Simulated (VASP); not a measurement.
# SnSO (T1 sheet) in VASP: further runs

Runs on SnSO (T1 sheet). Level: r2SCAN. Tasks: single point.

All numbers are computed with VASP 6.6.1; they aren't measurements. Logs are shortened: lines on timing, memory, paths and dates and some standing lists are left out, and cuts for length are marked.

### 1 The slab as given

The cell holds a slab with vacuum, 3 atoms: a = 3.427 Å, b = 3.427 Å, c = 18.443 Å, α = 90.00°, β = 90.00°, γ = 120.00°.

### 2 Single point, r2SCAN

POSCAR

```
SnSO
1.0
    3.4270427347      0.0000000000      0.0000000000
   -1.7135213673      2.9679060681      0.0000000000
    0.0000000000      0.0000000000     18.4428000000
Sn O S
1 1 1
Direct
    0.0000000000      0.0000000000      0.5162475394
    0.3333333333      0.6666666667      0.5662260832
    0.6666666667      0.3333333333      0.4337739168
```

INCAR.step1

```
SYSTEM = SnSO
ALGO = Normal
DIPOL = 0.5 0.5 0.505
EDIFF = 1E-4
ENCUT = 520
GGA = PE
IDIPOL = 3
ISMEAR = -1
LASPH = .True.
LCHARG = .False.
LDIPOL = .True.
LREAL = .False.
LWAVE = .True.
NBANDS = 20
NELM = 100
PREC = Accurate
SIGMA = 0.03
```

INCAR.step2

```
SYSTEM = SnSO
ALGO = Normal
DIPOL = 0.5 0.5 0.505
EDIFF = 1E-7
ENCUT = 520
IDIPOL = 3
ISIF = 2
ISMEAR = -1
ISTART = 1
LASPH = .True.
LCHARG = .False.
LDIPOL = .True.
LMIXTAU = .True.
LREAL = .False.
LWAVE = .False.
METAGGA = R2SCAN
NBANDS = 20
NELM = 100
PREC = Accurate
SIGMA = 0.03
```

KPOINTS

```
k-points
0
Gamma
  15 15 1
  0 0 0
```

Potentials or basis: VASP PAW PBE potentials, release 64 (Sn_d, O, S).

The run is started by

```
$ cat potpaw_PBE.64/Sn_d/POTCAR potpaw_PBE.64/O/POTCAR potpaw_PBE.64/S/POTCAR > POTCAR
$ cp INCAR.step1 INCAR
$ mpirun -np 1 vasp_std > vasp.out
$ cp INCAR.step2 INCAR
$ mpirun -np 1 vasp_std > vasp.out
```

OUTCAR:

```text
SYSTEM = SnSO
   EDIFF = 1E-7
   ENCUT = 520
   ISIF = 2
   ISMEAR = -1
   ISTART = 1
   LASPH = .True.
   LREAL = .False.
   METAGGA = R2SCAN
   NELM = 100
   PREC = Accurate

 ion  position               nearest neighbor table
   1  0.000  0.000  0.516-   2 2.18   2 2.18   2 2.18   3 2.50   3 2.50   3 2.50
   2  0.333  0.667  0.566-   1 2.18   1 2.18   1 2.18
   3  0.667  0.333  0.434-   1 2.50   1 2.50   1 2.50

  LATTYP: Found a hexagonal cell.
 ALAT       =     3.4270427347
 C/A-ratio  =     5.3815494663

  Lattice vectors:

 A1 = (   3.4270427347,   0.0000000000,   0.0000000000)
 A2 = (  -1.7135213673,   2.9679060681,   0.0000000000)
 A3 = (   0.0000000000,   0.0000000000,  18.4428000000)

Analysis of symmetry for initial positions (statically):
=====================================================================
 Subroutine PRICEL returns:
 Original cell was already a primitive cell.

 Routine SETGRP: Setting up the symmetry group for a
 hexagonal supercell.

 Subroutine GETGRP returns: Found  6 space group operations
 (whereof  6 operations were pure point group operations)
 out of a pool of 24 trial point group operations.

The static configuration has the point symmetry C_3v.

Analysis of symmetry for dynamics (positions and initial velocities):
=====================================================================
 Subroutine PRICEL returns:
 Original cell was already a primitive cell.

 Routine SETGRP: Setting up the symmetry group for a
 hexagonal supercell.

 Subroutine GETGRP returns: Found  6 space group operations
 (whereof  6 operations were pure point group operations)
 out of a pool of 24 trial point group operations.

The dynamic configuration has the point symmetry C_3v.

 Subroutine INISYM returns: Found  6 space group operations
 (whereof  6 operations are pure point group operations),
 and found     1 'primitive' translations

----------------------------------------------------------------------------------------

                                     Primitive cell

  volume of cell :     187.5843

  direct lattice vectors                    reciprocal lattice vectors
     3.427042735  0.000000000  0.000000000     0.291796770  0.168468944  0.000000000
    -1.713521367  2.967906068  0.000000000     0.000000000  0.336937887  0.000000000
     0.000000000  0.000000000 18.442800000     0.000000000  0.000000000  0.054221702

  length of vectors
     3.427042735  3.427042735 18.442800000     0.336937887  0.336937887  0.054221702

  position of ions in fractional coordinates (direct lattice)
     0.000000000  0.000000000  0.516247539
     0.333333333  0.666666667  0.566226083
     0.666666667  0.333333333  0.433773917

  ion indices of the primitive-cell ions
   primitive index   ion index
                 1           1
                 2           2
                 3           3

----------------------------------------------------------------------------------------

 KPOINTS: k-points

Automatic generation of k-mesh.
 Grid dimensions read from file:
 generate k-points for:   15   15    1

 Generating k-lattice:

  Cartesian coordinates                     Fractional coordinates (reciprocal lattice)
     0.019453118  0.011231263  0.000000000     0.066666667 -0.000000000  0.000000000
     0.000000000  0.022462526  0.000000000     0.000000000  0.066666667  0.000000000
     0.000000000  0.000000000  0.054221702     0.000000000  0.000000000  1.000000000

  Length of vectors
     0.022462526  0.022462526  0.054221702

  Shift w.r.t. Gamma in fractional coordinates (k-lattice)
     0.000000000  0.000000000  0.000000000

 Subroutine IBZKPT returns following result:
 ===========================================

 Found     27 irreducible k-points:

 Following reciprocal coordinates:
            Coordinates               Weight
  0.000000  0.000000  0.000000      1.000000
  0.066667 -0.000000  0.000000      6.000000
  0.133333 -0.000000  0.000000      6.000000
  0.200000  0.000000  0.000000      6.000000
  0.266667 -0.000000  0.000000      6.000000
  0.333333  0.000000  0.000000      6.000000
[... 16 lines left out ...]
  0.333333  0.200000  0.000000     12.000000
  0.400000  0.200000  0.000000      6.000000
 [... further k-points ...]
   k-points           NKPTS =     27   k-points in BZ     NKDIM =     27   number of bands    NBANDS=     20
   number of dos      NEDOS =    301   number of ions     NIONS =      3
   total plane-waves  NPLWV = 109760
   dimension x,y,z NGX =    28 NGY =   28 NGZ =  140
   dimension x,y,z NGXF=    56 NGYF=   56 NGZF=  280
   ions per type =               1   1   1
   NGX,Y,Z   is equivalent  to a cutoff of  13.58, 13.58, 12.62 a.u.
   NGXF,Y,Z  is equivalent  to a cutoff of  27.17, 27.17, 25.24 a.u.
 SYSTEM =  SnSO
   PREC   = accura    normal or accurate (medium, high low for compatibility)
   ISTART =      1    job   : 0-new  1-cont  2-samecut
   ICHARG =      0    charge: 1-file 2-atom 10-const
   ISPIN  =      1    spin polarized calculation?
   LNONCOLLINEAR =      F non collinear calculations
   LSORBIT =      F    spin-orbit coupling
   LASPH  =      T    aspherical Exc in radial PAW
   ENCUT  =  520.0 eV  38.22 Ry    6.18 a.u.   6.37  6.37 34.29*2*pi/ulx,y,z
   NELM   =    100;   NELMIN=  2; NELMDL=  0     # of ELM steps
   EDIFF  = 0.1E-06   stopping-criterion for ELM
   LREAL  =      F    real-space projection
   EDIFFG = 0.1E-05   stopping-criterion for IOM
   NSW    =      0    number of steps for IOM
   IBRION =     -1    ionic relax: 0-MD 1-quasi-New 2-CG
   NFREE  =      0    steps in history (QN), initial steepest desc. (CG)
   ISIF   =      2    stress and relaxation
   ISYM   =      2    0-nonsym 1-usesym 2-fastsym
   POTIM  = 0.5000    time-step for ionic-motion
   TEBEG  =    0.0;   TEEND  =   0.0 temperature during run
   PSTRESS=    0.0 pullay stress
   NELECT =      26.0000    total number of electrons
   NUPDOWN=      -1.0000    fix difference up-down
   EMIN   =  10.00;   EMAX   =-10.00  energy-range for DOS
   EFERMI =   0.00;   METHOD = LEGACY
   ISMEAR =    -1;   SIGMA  =   0.03  broadening in eV -4-tet -1-fermi 0-gaus
   EFERMI_NEDOS =   21; number of points for ismear=-14 and -15
   IALGO  =     38    algorithm
   IMIX   =      4    mixing-type and parameters
     AMIX     =   0.40;   BMIX     =  1.00
     AMIX_MAG =   1.60;   BMIX_MAG =  1.00
  volume/ion in A,a.u.               =      62.53       421.96
  Fermi-wavevector in a.u.,A,eV,Ry     =   0.847228  1.601029  9.766204  0.717796
  Thomas-Fermi vector in A             =   1.962701
   LORBIT       =      0    0 simple, 1 ext, 2 COOP (PROOUT), +10 PAW based schemes
   METAGGA = R2SCAN    functional components
   LHFCALC =     F    Hartree Fock is set to
   AEXX    =    0.0000 exact exchange contribution
   IVDW    =     0    specifies the selected vdW correction
   LEPSILON=     F    determine dielectric tensor
   LRPA    =     F    only Hartree local field effects (RPA)
 non-spin polarized calculation
  energy-cutoff  :      520.00
  volume of cell :      187.58
 maximum number of plane-waves:      5086
 NGX is ok and might be reduce to    28
   NGX = 13   NGY = 13   NGZ = 69

 dipolmoment           0.000000      0.000000      0.000165 electrons x Angstroem

 number of electron      25.9999999 magnetization

 dipolmoment           0.000000      0.000000     -0.005152 electrons x Angstroem

 Free energy of the ion-electron system (eV)
  ---------------------------------------------------
  ext. energy  EPLUGINS =         0.00000000
  ---------------------------------------------------
  free energy    TOTEN  =       -41.32079666 eV

  energy without entropy =      -41.32079666  energy(sigma->0) =      -41.32079666

 E-fermi :  -2.5225     XC(G=0):  -3.3475

 val. band max:       -3.2120699934   @ k =   0.0000   0.0000   0.0000
 cond. band min:      -1.9630416851   @ k =   0.0000   0.0000   0.0000
 fundamental gap:      1.2490283083
 Fermi energy:        -2.5225054091

 k-point     1 :       0.0000    0.0000    0.0000
  band No.  band energies     occupation
      1     -25.2303      2.00000
      2     -25.1721      2.00000
      3     -25.1721      2.00000
      4     -25.0444      2.00000
      5     -25.0444      2.00000
      6     -22.6100      2.00000
[... 12 lines left out ...]
     19       4.2682      0.00000
     20       4.2684      0.00000

 k-point     2 :       0.0667   -0.0000    0.0000
  band No.  band energies     occupation
      1     -25.2472      2.00000
      2     -25.1674      2.00000
      3     -25.1667      2.00000
      4     -25.0476      2.00000
      5     -25.0437      2.00000
      6     -22.5713      2.00000
[... 12 lines left out ...]
     19       4.3990      0.00000
     20       4.4768      0.00000

 k-point     3 :       0.1333   -0.0000    0.0000
  band No.  band energies     occupation
      1     -25.2960      2.00000
      2     -25.1551      2.00000
      3     -25.1504      2.00000
      4     -25.0555      2.00000
      5     -25.0404      2.00000
      6     -22.4608      2.00000
[... 12 lines left out ...]
     19       4.7383      0.00000
     20       4.7751      0.00000

 k-point     4 :       0.2000    0.0000    0.0000
  band No.  band energies     occupation
      1     -25.3666      2.00000
      2     -25.1406      2.00000
      3     -25.1285      2.00000
      4     -25.0632      2.00000
      5     -25.0320      2.00000
      6     -22.2944      2.00000
[... 429 lines left out ...]
 k-point    23 :       0.3333    0.2000    0.0000
  band No.  band energies     occupation
      1     -25.5489      2.00000
      2     -25.1847      2.00000
      3     -25.0872      2.00000
      4     -25.0391      2.00000
      5     -24.9934      2.00000
      6     -21.5589      2.00000
[... 12 lines left out ...]
     19       6.7099      0.00000
     20       7.1056      0.00000

 k-point    24 :       0.4000    0.2000    0.0000
  band No.  band energies     occupation
      1     -25.5566      2.00000
      2     -25.1872      2.00000
      3     -25.0887      2.00000
      4     -25.0273      2.00000
      5     -24.9995      2.00000
      6     -21.5171      2.00000
[... 12 lines left out ...]
     19       7.1187      0.00000
     20       7.9887      0.00000

 [... further k-points ...]

------------------------ aborting loop because EDIFF is reached ----------------------------------------

 vacuum level on the upper side and lower side of the slab       (xc-potential included)        -0.047         0.037

  FORCE on cell =-STRESS in cart. coord.  units (eV):
  Direction    XX          YY          ZZ          XY          YZ          ZX
  --------------------------------------------------------------------------------------
  -------------------------------------------------------------------------------------
  Total        0.1305105      0.1305105      0.0014147      0.0000000      0.0000000      0.0000000
  in kB        1.1147041      1.1147041      0.0120830      0.0000000      0.0000000      0.0000000
  external PRESSURE =       0.7471637 kB  Pullay stress =       0.0000000 kB

 VOLUME and BASIS-vectors are now :
 -----------------------------------------------------------------------------
  energy-cutoff  :      520.00
  volume of cell :      187.58
      direct lattice vectors                 reciprocal lattice vectors
     3.427042735  0.000000000  0.000000000     0.291796770  0.168468944  0.000000000
    -1.713521367  2.967906068  0.000000000     0.000000000  0.336937887  0.000000000
     0.000000000  0.000000000 18.442800000     0.000000000  0.000000000  0.054221702

 POSITION                                       TOTAL-FORCE (eV/Angst)
 -----------------------------------------------------------------------------------
      0.00000      0.00000      9.52105         0.000000      0.000000     -0.084446
     -0.00000      1.97860     10.44279         0.000000     -0.000000      0.072446
      1.71352      0.98930      8.00001        -0.000000      0.000000      0.012000
 -----------------------------------------------------------------------------------
    total drift:                               -0.000001      0.000001     -0.003151

  FREE ENERGIE OF THE ION-ELECTRON SYSTEM (eV)
  ---------------------------------------------------
  free  energy   TOTEN  =       -41.3207966557 eV

  energy  without entropy=      -41.3207966556  energy(sigma->0) =      -41.32079666

 vacuum level on the upper side and lower side of the slab         3.265         3.352
```

Wall time 10 min (1 thread of Intel Xeon Platinum 8259CL at 2.50GHz (Skylake/Cascade Lake), shared host); peak memory 0.42 GiB.

What came out:

| Quantity | Value |
| --- | --- |
| Free energy | -41.3208 eV |
| Largest force | 0.084 eV/Å |
| Band gap on the k mesh | 1.25 eV, direct |

Forces in eV/Å, atoms in the order of the input:
```
Sn   0.000  0.000 -0.084
O    0.000  0.000  0.072
S    0.000  0.000  0.012
```

Caveat: the PAW data sets were made with another functional, which shifts forces and pressure a little; spin-orbit coupling is left out, which moves the levels of the heavy elements.

### 3 Single point, r2SCAN (plane stretched by 0.95, PAW files)

POSCAR

```
SnSO
1.0
    3.2556905980      0.0000000000      0.0000000000
   -1.6278452990      2.8195107647      0.0000000000
    0.0000000000      0.0000000000     18.4428000000
Sn O S
1 1 1
Direct
    0.0000000000      0.0000000000      0.5162475394
    0.3333333333      0.6666666667      0.5662260832
    0.6666666667      0.3333333333      0.4337739168
```

INCAR.step1

```
ALGO = Normal
DIPOL = 0.5 0.5 0.505
EDIFF = 1E-4
ENCUT = 520
GGA = PE
IDIPOL = 3
ISMEAR = -1
LASPH = True
LCHARG = False
LDIPOL = True
LREAL = False
LWAVE = True
NBANDS = 20
NELM = 100
PREC = Accurate
SIGMA = 0.03
```

INCAR.step2

```
ALGO = Normal
DIPOL = 0.5 0.5 0.505
EDIFF = 1E-6
ENCUT = 520
IDIPOL = 3
ISIF = 2
ISMEAR = -1
ISTART = 1
LASPH = True
LCHARG = True
LDIPOL = True
LELF = True
LMIXTAU = True
LREAL = False
LVACPOTAV = True
LVHAR = True
LWAVE = False
METAGGA = R2SCAN
NBANDS = 20
NELM = 100
PREC = Accurate
SIGMA = 0.03
```

KPOINTS

```
k-points
0
Gamma
  15 15 1
```

Potentials or basis: VASP PAW PBE potentials, release 64 (Sn_d, O, S).

The run is started by

```
$ cat potpaw_PBE.64/Sn_d/POTCAR potpaw_PBE.64/O/POTCAR potpaw_PBE.64/S/POTCAR > POTCAR
$ cp INCAR.step1 INCAR
$ mpirun -np 1 vasp_std > vasp.out
$ cp INCAR.step2 INCAR
$ mpirun -np 1 vasp_std > vasp.out
```

Run time: 5.5 min. Hardware: 1 thread of Intel Xeon Platinum 8259CL at 2.50GHz (Skylake/Cascade Lake), shared host; peak memory 0.35 GiB.

Results (log left out):

```yaml
Free_energy: -40.9890 eV
Largest_force: 1.197 eV/Å
Band_gap_on_the_k_mesh: 1.15 eV, direct
Ionisation_potential_of_the_upper_face: 5.73 eV
```

Forces on the atoms (eV/Å):
```
Sn   0.000  0.000 -0.085
O    0.000  0.000  1.197
S    0.000  0.000 -1.112
```

Levels at points of the mesh, in eV from the valence-band top:
| k point | band 10 | band 11 | band 12 | band 13 | band 14 | band 15 | band 16 | band 17 |
| --- | --- | --- | --- | --- | --- | --- | --- | --- |
| (0.00, 0.00, 0.00) | -3.89 | -2.90 | 0.00 | 0.00 | 1.15 | 5.77 | 5.91 | 6.10 |

Caveat: the PAW data sets were made with another functional, which shifts forces and pressure a little; spin-orbit coupling is left out, which moves the levels of the heavy elements.
